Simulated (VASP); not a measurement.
VASP runs on Ta2N share one base input (PBE GGA, plane waves, VASP's PBE PAW potentials (set 64)) and change the settings named in each case.

POSCAR:
```
Ta2N
22.22050
  0.1398653946   0.0000000000   0.0000000000
 -0.0699327198   0.1211270223   0.0000000000
  0.0000000000   0.0000000000   1.0000000000
Ta N
6 3
direct
  0.6666670000   0.3333330000   0.2250170000
  0.3333330000   0.6666670000   0.3366620000
  0.6666670000   0.3333330000   0.4441750000
  0.3333330000   0.6666670000   0.5558200000
  0.6666670000   0.3333330000   0.6633380000
  0.3333330000   0.6666670000   0.7749830000
  0.0000000000   0.0000000000   0.2808400000
  0.0000000000   0.0000000000   0.4999980000
  0.0000000000   0.0000000000   0.7191600000
```

File KPOINTS:
```
kpoints
0
Gamma
8 8 1
0 0 0
```

INCAR:
```
SYSTEM = Ta2N
PREC = Accurate
ENCUT = 400
EDIFF = 1E-6
NELM = 100
ALGO = Normal
LREAL = .FALSE.
LASPH = .TRUE.
ISMEAR = 0
SIGMA = 0.1
GGA = PE
LMAXMIX = 6
LWAVE = .FALSE.
LCHARG = .FALSE.
ISIF = 2
```

POTCAR, in this order: Ta_pv N (PBE.64 set). Program: vasp_std.

The input is changed, and against the base run the largest force rises by 0.942 eV/Å. Which change was made?
A. GGA = PS
B. LDAU = .TRUE., LDAUJ = 0 0, LDAUL = 2 -1, LDAUTYPE = 2, LDAUU = 7.0 0
C. KPOINTS 4×4×1 Γ-centred mesh
D. GGA_COMPAT = .FALSE., LNONCOLLINEAR = .TRUE., LSORBIT = .TRUE., MAGMOM = 0.0 0.0 0.0 0.0 0.0 0.0 0.0 0.0 0.0 0.0 0.0 0.0 0.0 0.0 0.0 0.0 0.0 0.0 0.0 0.0 0.0 0.0 0.0 0.0 0.0 0.0 0.0, program vasp_ncl

B, LDAU = .TRUE., LDAUJ = 0 0, LDAUL = 2 -1, LDAUTYPE = 2, LDAUU = 7.0 0

A U of 7 eV is unphysically large for the broad 5d bands of Ta in this metallic nitride. The rise shows how strongly the setting acts, not a better force.

The cell holds a wide vacuum, so values per volume refer to the whole cell.

The cell is a sheet with vacuum, built from a database entry that may be metastable or hypothetical.
